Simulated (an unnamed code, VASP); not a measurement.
# H20C9O8 (amorphous polyoxymethylene at 400 K): VASP beside the unnamed code, part 2 of 2

One calculation is typed for both programs; each brings its own data sets. How far apart do they land? Of the first pair: The structure shown is the start of the unnamed-code relaxation below; VASP solves that cell, so the two are compared at the walk's first step.

VASP 6.6.1 and the unnamed code.

So far. Step 3 (VASP: single point, PBE with D4, start cell, pair 1): The run ends at a pressure of 3.73 GPa, with forces up to 4.6 eV/Å.

### Step 4. Side by side

Known differences besides the potentials themselves: the cutoff is 420 eV in the unnamed code and 520 eV in VASP (PREC = Accurate, projectors in real space). Total energies have different zeros and are not compared.

Forces on 9 of the 111 atoms, those with the largest forces and the largest differences (eV/Å; atoms numbered as in POSCAR):

```
atom         unnamed x, y, z            VASP x, y, z
  C8  -1.862, -1.972, -2.180  -2.008, -1.934, -2.073
 C12   1.145, -3.486, -1.075   1.293, -3.395, -1.133
 C15    0.529, 2.952, -0.145    0.386, 2.814, -0.108
 C19    3.220, 3.316, -0.473    3.123, 3.309, -0.529
 C20   -0.086, -1.871, 0.695   -0.138, -1.951, 0.854
 C26    2.768, 0.768, -2.042    2.672, 0.810, -2.079
 O45   -0.481, 3.647, -0.238   -0.356, 3.714, -0.368
 O51  -2.013, -0.558, -3.310  -1.998, -0.413, -3.382
 H84    0.411, -3.706, 1.394    0.409, -3.696, 1.391
```

The forces differ by 61 meV/Å r.m.s., which is 5.5 % of the r.m.s. force of 1.107 eV/Å (both taken over all components).

### Step 5. The unnamed code: relaxation, PBE with D4

This run makes the geometry at which the two programs are then compared. The cell compared in this pair holds 1040.16 Å³, against 1033.64 Å³ for the pair before.

The structure compared here is the end of the unnamed-code relaxation.

This is the run of step 2 again, met here at its other cell.

### Step 6. VASP: single point, PBE with D4, relaxed cell, pair 2

The same cell, functional, mesh and smearing now go to VASP, with its own data sets.

Contents of INCAR:

```
SYSTEM = H20C9O8
PREC = Accurate
ENCUT = 600
EDIFF = 1E-06
NELM = 120
ISMEAR = -1
SIGMA = 0.025
LREAL = Auto
ALGO = Normal
GGA = PE
IVDW = 13
NBANDS = 240
LORBIT = 11
LWAVE = .FALSE.
LCHARG = .FALSE.
ISIF = 2
LASPH = .TRUE.
GGA_COMPAT = .FALSE.
EFERMI = MIDGAP
NCORE = 4
```

Contents of POSCAR:

```
H20C9O8
1.0
   10.7933110000     -0.6320620000     -0.1643210000
   -0.6320620000      9.9550760000      0.1885670000
   -0.1643210000      0.1885670000      9.7224190000
C O H
27 24 60
Direct
    0.3216400000      0.1615800000      0.6395400000
    0.3137600000      0.3146400000      0.4493600000
    0.2536300000      0.5252000000      0.5119500000
    0.3418900000      0.7062700000      0.3621100000
    0.4972600000      0.6404500000      0.2181800000
    0.4405000000      0.4401100000      0.0920200000
    0.6036900000      0.3014400000      0.1122300000
    0.5227000000      0.0997100000      0.2320500000
    0.6434600000      0.9762000000      0.3825300000
    0.9337800000      0.1157800000      0.6119500000
    0.9405100000      0.2454600000      0.4041800000
    0.9253400000      0.4824600000      0.3814700000
    0.7256100000      0.5067200000      0.4613100000
    0.7208300000      0.6760700000      0.6254700000
    0.5305600000      0.6313500000      0.7483100000
    0.5548800000      0.8468900000      0.8506700000
    0.6863100000      0.0530400000      0.8402700000
    0.6281900000      0.2526200000      0.7346800000
    0.1072400000      0.7710400000      0.7105100000
    0.2113300000      0.7857800000      0.9270900000
    0.2434000000      0.0206400000      0.9748700000
    0.0712000000      0.1433800000      0.9952100000
    0.1034300000      0.3604600000      0.8828100000
    0.9553000000      0.4788000000      0.9845100000
    0.8390200000      0.6607900000      0.0069900000
    0.8693300000      0.8315800000      0.1695700000
    0.0211000000      0.8589100000      0.3498400000
    0.3742100000      0.2117100000      0.5115800000
    0.3455800000      0.4370400000      0.5226800000
    0.2470500000      0.5953300000      0.3819300000
[... 75 atom lines left out ...]
    0.7856100000      0.7275100000      0.9424000000
    0.8070000000      0.7742600000      0.2452200000
    0.8154100000      0.8937700000      0.0995600000
    0.9521500000      0.8124600000      0.4239500000
    0.0813500000      0.9406400000      0.3990800000
    0.0767900000      0.7813300000      0.3168200000
```

Contents of KPOINTS:

```
Automatic mesh
0
Gamma
1 1 1
0 0 0
```

Potentials, in the order of the species: C, O and H (PBE family, release 64).

The run is started by

```console
mpirun -np 16 vasp_gam
```

Numbers of over 12 decimals in the logs are rounded to 6 here.

Output:

```text
[... set-up lines as in an earlier step ...]
 entering main loop
       N       E                     dE             d eps       ncg     rms          rms(c)
DAV:   1     0.261445978794E+04    0.26145E+04   -0.18108E+05   480   0.137E+03
DAV:   2    -0.367789012437E+03   -0.29822E+04   -0.28029E+04   600   0.316E+02
DAV:   3    -0.652273627837E+03   -0.28448E+03   -0.28178E+03   592   0.101E+02
DAV:   4    -0.658565349910E+03   -0.62917E+01   -0.62614E+01   616   0.159E+01
[...]
DAV:  15    -0.618437132034E+03    0.11078E-04   -0.23872E-05   600   0.170E-02    0.819E-03
DAV:  16    -0.618437125834E+03    0.61996E-05   -0.72834E-06   576   0.135E-02    0.377E-03
DAV:  17    -0.618437124866E+03    0.96854E-06   -0.55039E-06   616   0.855E-03
   1 F= -.62367424E+03 E0= -.62367424E+03  d E =0.000000E+00
```

Parts of OUTCAR (step 6):

```text
  FREE ENERGIE OF THE ION-ELECTRON SYSTEM (eV)
  ---------------------------------------------------
  free  energy   TOTEN  =      -623.6742416430 eV

  energy  without entropy=     -623.6742416430  energy(sigma->0) =     -623.67424164
```

The run ends at a pressure of 0.20 GPa, with forces up to 0.17 eV/Å.

### Step 7. Comparison

What differs besides the data sets and the points named for the pairs above, as far as they apply: the cutoff is 420 eV in the unnamed code and 600 eV in VASP (PREC = Accurate, projectors in real space). Total energies have different zeros and are not compared.

The two programs side by side:

```
              quantity  unnamed  VASP  difference
        pressure (GPa)    0.00   0.20       -0.21
gap on the k mesh (eV)   5.493  5.492      +0.001
```

Forces on 7 of the 111 atoms, those with the largest forces and the largest differences (eV/Å; atoms numbered as in POSCAR):

```
atom         unnamed x, y, z            VASP x, y, z
  C2  -0.002, -0.003, -0.003   -0.052, 0.006, -0.143
  C6    -0.001, 0.000, 0.002  -0.139, -0.025, -0.076
 C12    -0.002, 0.001, 0.002    0.091, 0.117, -0.061
 C15  -0.002, -0.001, -0.001   -0.105, -0.126, 0.026
 C17     0.002, 0.001, 0.002     0.080, 0.077, 0.104
 C22     0.000, 0.003, 0.002   -0.127, -0.028, 0.088
 C23   -0.004, -0.002, 0.000    0.098, 0.047, -0.122
```

The forces differ by 53 meV/Å r.m.s., where the r.m.s. force is 0.002 eV/Å in the unnamed code and 0.053 eV/Å in VASP: the atoms lie near their places of rest in the unnamed code, so a percentage would say little (all taken over all components). A gap on the mesh is an upper bound, since the band edges may lie between its points.

### Step 8. Summary of results

| Quantity | Value |
| --- | --- |
| r.m.s. force difference (single point, PBE with D4, start cell, pair 1) | 5.5 % of the r.m.s. force |
| r.m.s. force difference (single point, PBE with D4, relaxed cell, pair 2) | 53 meV/Å |

**Reading.** The r.m.s. force difference is 53 meV/Å (single point, PBE with D4, relaxed cell, pair 2), beyond the 12 meV/Å picked in this series as the mark of a large difference. What causes the difference of the single point, PBE with D4, start cell, pair 1 pair stays open here. What causes the difference of the single point, PBE with D4, relaxed cell, pair 2 pair stays open here. How closely two codes agree says nothing of how well the functional describes the real material.

[Lines on the potential files, build, host, timing and source positions are cut from VASP's logs without a mark.]

[Logs are printed without paths, hosts, clocks, repeated set-up lines and the standing remarks that a program may print on its own settings, such as how far it seeks lower states.]

[Hosts, paths, dates, database ids (printed as entryN), source tags and the programs' standing remarks are cut or masked in the printed files.]

[VASP runs that did not converge can be left out without a line of their own.]
